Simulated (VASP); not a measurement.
```xyz
1
Lattice="0.0000 3.0400 3.0400 3.0400 0.0000 3.0400 3.0400 3.0400 0.0000" Properties=species:S:1:pos:R:3 pbc="T T T"
Sr     0.0000     0.0000     0.0000
```

The base run (VASP): PBE GGA, plane waves, VASP's PBE PAW potentials (set 64). Run with 400 eV cut-off, 9×9×9 Γ-centred mesh, first-order Methfessel-Paxton smearing of 0.10 eV, potentials Sr_sv.

The k-point spacing and the centring of the mesh (KGAMMA) are both varied, so differences between rows don't come from the spacing alone; ΔE counts from the most expensive setting. The base run took about 7 core-seconds. The timings are rough (shared machines, no repeats); factors under 2 mean little.

Pressures at a finite cut-off, here 400 eV, hold a Pulay part, which wasn't tested here.

| setting | cost over the base run | electronic steps | ΔE (meV/atom) | pressure (GPa) |
|---|---|---|---|---|
| KGAMMA = .TRUE., KSPACING = 0.8, KPOINTS file removed | about 1/3 | 11 | 87.7 | 0.32 |
| KGAMMA = .FALSE., KSPACING = 0.4, KPOINTS file removed | about 1/2 | 11 | -16.0 | -0.44 |
| KGAMMA = .TRUE., KSPACING = 0.35, KPOINTS file removed | within a factor of 2 | 11 | 25.0 | -0.31 |
| KGAMMA = .FALSE., KSPACING = 0.3, KPOINTS file removed | within a factor of 2 | 11 | -1.3 | -0.37 |
| base run | reference | 11 | 1.3 | -0.36 |
| KGAMMA = .TRUE., KSPACING = 0.16, KPOINTS file removed | within a factor of 2 | 11 | 0.0 | -0.35 |

Left out are runs that failed, have no time on record or changed the cell.

The crystal is elemental Sr in the fcc structure. The cell was not relaxed at this level.
